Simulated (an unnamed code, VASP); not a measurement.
Given: the input of a run of the unnamed code on TaTl.

File input.yaml:

```yaml
crystal:
  lattice:
    - [3.62212054, 0.0, 0.0]
    - [0.0, 3.62212054, 0.0]
    - [0.0, 0.0, 3.62212054]
  atoms:
    - { symbol: Ta, position: [0.0, 0.0, 0.0] }
    - { symbol: Tl, position: [0.5, 0.5, 0.5] }
hamiltonian:
  xc: lda
  pseudopotentials: { kind: paw_fr }
magnetization:
  noncollinear: true
  spin_orbit: true
kpoints:
  mp_grid: { grid: [5, 5, 5] }
  band_path:
    path:
      - [[0.0, 0.0, 0.0], [0.0, 0.5, 0.0], [0.5, 0.5, 0.0], [0.0, 0.0, 0.0], [0.5, 0.5, 0.5], [0.0, 0.5, 0.0]]
      - [[0.5, 0.5, 0.0], [0.5, 0.5, 0.5]]
    npoints: 14
scf:
  occupations: { method: fermi_dirac, width: 0.05 }
  n_extra_bands: 6
output:
  forces: true
  stress: true
  eigenvalues: true
  fatbands: false
```

Potentials or basis: unnamed-code PAW.

Command:

```bash
$ dft run input.yaml --threads 2 --pin off --max-ram 5632MiB --backend cpu --events-out ev --progress --plain --runs-dir out
```

Q: Translate it to VASP 6.6.1. Potentials there: VASP PAW LDA potentials, release 64 (Ta_pv, Tl_d).

A: As run (the cutoff follows the program's own potentials):

INCAR

```
SYSTEM = TaTl
  ALGO = Normal
  EDIFF = 1E-7
  ENCUT = 520
  GGA = CA
  GGA_COMPAT = .False.
  ISIF = 2
  ISMEAR = -1
  LASPH = .True.
  LCHARG = .False.
  LMAXMIX = 4
  LORBIT = 11
  LREAL = .False.
  LSORBIT = .True.
  LWAVE = .False.
  MAGMOM = 0 0 0 0 0 0
  NBANDS = 36
  NELM = 80
  PREC = Accurate
  SIGMA = 0.05
```

Contents of KPOINTS:

```
k-points
0
Gamma
  5 5 5
  0 0 0
```

POSCAR

```
TaTl
1.0
    3.6221205400      0.0000000000      0.0000000000
    0.0000000000      3.6221205400      0.0000000000
    0.0000000000      0.0000000000      3.6221205400
Ta Tl
1 1
Direct
    0.0000000000      0.0000000000      0.0000000000
    0.5000000000      0.5000000000      0.5000000000
```

File KPOINTS_OPT:

```
path GXMGRX,MR
20
line-mode
reciprocal
 0.0000000000  0.0000000000  0.0000000000  G
 0.0000000000  0.5000000000  0.0000000000  X

 0.0000000000  0.5000000000  0.0000000000  X
 0.5000000000  0.5000000000  0.0000000000  M

 0.5000000000  0.5000000000  0.0000000000  M
 0.0000000000  0.0000000000  0.0000000000  G

 0.0000000000  0.0000000000  0.0000000000  G
 0.5000000000  0.5000000000  0.5000000000  R

 0.5000000000  0.5000000000  0.5000000000  R
 0.0000000000  0.5000000000  0.0000000000  X

 0.5000000000  0.5000000000  0.0000000000  M
 0.5000000000  0.5000000000  0.5000000000  R
```

Potentials or basis: VASP PAW LDA potentials, release 64 (Ta_pv, Tl_d).

Launch:

```bash
$ cat potpaw_LDA.64/Ta_pv/POTCAR potpaw_LDA.64/Tl_d/POTCAR > POTCAR
$ mpirun -np 1 vasp_ncl > vasp.out
```

Both were run:

|  | VASP | unnamed code | unnamed code less VASP |
| --- | --- | --- | --- |
| gap on the k mesh at the Fermi level (eV) | none | none | - |
| pressure (GPa) | -19.6 | -20.2 | -0.61 |

A gap of «none» marks a metal or a gap that the smearing closes. The two sets of potentials don't hold the same shells in valence.

Caveats: the PAW data sets come from PBE, with cores solved anew for the run's functional, which leaves a small shift of forces and pressure (unnamed code).

Cost of the runs:

|  | unnamed code | VASP |
| --- | --- | --- |
| wall time | 8.5 s | not given |
| run on | 2 threads | 1 core |
| processor | Arm Neoverse V1 | Intel Xeon 6975P-C (Granite Rapids) |
| launch command | `dft run input.yaml --threads 2 --pin off --max-ram 5632MiB --backend cpu --events-out ev --progress --plain --runs-dir out` | `mpirun -np 1 vasp_ncl > vasp.out` |

Each time is that of a single run on a host shared with other jobs, which can slow it. A time includes anything else that the run computed. The unnamed code was a development build. These times show the scale of the cost.
